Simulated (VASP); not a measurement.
Output of a VASP run:

File OSZICAR:
```
       N       E                     dE             d eps       ncg     rms          rms(c)
DAV:   1     0.799254544130E+03    0.79925E+03   -0.27690E+04  2576   0.306E+03
DAV:   2     0.103062501327E+03   -0.69619E+03   -0.67004E+03  2064   0.806E+02
DAV:   3    -0.309306086429E+02   -0.13399E+03   -0.13042E+03  2368   0.213E+02
DAV:   4    -0.433033811840E+02   -0.12373E+02   -0.12229E+02  3008   0.644E+01
DAV:   5    -0.438236737792E+02   -0.52029E+00   -0.51972E+00  2856   0.115E+01    0.195E+01
DAV:   6    -0.421072957397E+02    0.17164E+01   -0.54294E+00  3368   0.173E+01    0.723E+00
DAV:   7    -0.420045881661E+02    0.10271E+00   -0.95338E-01  2600   0.645E+00    0.286E+00
DAV:   8    -0.419852204077E+02    0.19368E-01   -0.96122E-02  2856   0.396E+00    0.780E-01
DAV:   9    -0.419836277309E+02    0.15927E-02   -0.19510E-02  2768   0.116E+00    0.170E-01
DAV:  10    -0.419835374894E+02    0.90242E-04   -0.22813E-03  2736   0.577E-01    0.561E-02
DAV:  11    -0.419835558716E+02   -0.18382E-04   -0.22184E-04  2648   0.153E-01    0.181E-02
DAV:  12    -0.419835546606E+02    0.12110E-05   -0.39985E-05  2880   0.619E-02    0.688E-03
DAV:  13    -0.419835543373E+02    0.32326E-06   -0.38329E-06  2224   0.217E-02
   1 F= -.41983554E+02 E0= -.41947502E+02  d E =-.721053E-01
```

File OUTCAR:
```
------------------------ aborting loop because EDIFF is reached ----------------------------------------
  FORCE on cell =-STRESS in cart. coord.  units (eV):
  Direction    XX          YY          ZZ          XY          YZ          ZX
  --------------------------------------------------------------------------------------
  Total       -2.3800050     -4.8467648     -2.2213547      0.0000000      0.0000000      0.0000000
  in kB      -34.5516194    -70.3626964    -32.2484196      0.0000000      0.0000000      0.0000000
  external PRESSURE =     -45.7209118 kB  Pullay stress =       0.0000000 kB
  volume of cell :      110.36
      direct lattice vectors                 reciprocal lattice vectors
     1.910516000 -7.633024000  0.000000000     0.261709402 -0.065504838  0.000000000
     1.910516000  7.633024000  0.000000000     0.261709402  0.065504838  0.000000000
     0.000000000  0.000000000  3.783927000     0.000000000  0.000000000  0.264275711
  FREE ENERGIE OF THE ION-ELECTRON SYSTEM (eV)
  ---------------------------------------------------
  free  energy   TOTEN  =       -41.9835543373 eV

  energy  without entropy=      -41.9114490577  energy(sigma->0) =      -41.94750170
```
(Selected blocks of OUTCAR.)

POSCAR:
```
ZrGe2
1
    1.9105160000    -7.6330240000     0.0000000000
    1.9105160000     7.6330240000     0.0000000000
    0.0000000000     0.0000000000     3.7839270000
Zr Ge
2 4
Direct
  0.1063300000   0.8936700000   0.2500000000
  0.8936700000   0.1063300000   0.7500000000
  0.4424000000   0.5576000000   0.2500000000
  0.5576000000   0.4424000000   0.7500000000
  0.2501800000   0.7498200000   0.7500000000
  0.7498200000   0.2501800000   0.2500000000
```

Question: Write an INCAR and KPOINTS that could have produced this output.

Answer: This is not unique; one that fits is the input of the run itself, PBEsol GGA, plane waves, VASP's PBE PAW potentials (set 64).

### INCAR
```
ALGO=Normal
EDIFF=1E-6
ENCUT=300
GGA=PS
ISIF=2
ISMEAR=-1
LASPH=.True.
LCHARG=.False.
LMAXMIX=4
LREAL=.False.
LWAVE=.False.
NELM=100
PREC=Accurate
SIGMA=0.1
SYSTEM=ZrGe2
```

### KPOINTS
```
Automatic mesh
0
Gamma
4 4 4
0 0 0
```

POTCAR, in this order: Zr_sv Ge_d (PBE.64 set). Program: vasp_std.

At this cut-off the stress carries a Pulay error, which pulls relaxed volumes low.

The structure comes from a computed database's ZrGe2 entry; how it stands against other phases isn't given here. The cell was not relaxed at this level, and its volume differs by -5.9 % from the start's. The k-mesh is coarse (spacing up to 0.42 per Å, 2π included), so the numbers may not be converged in it.
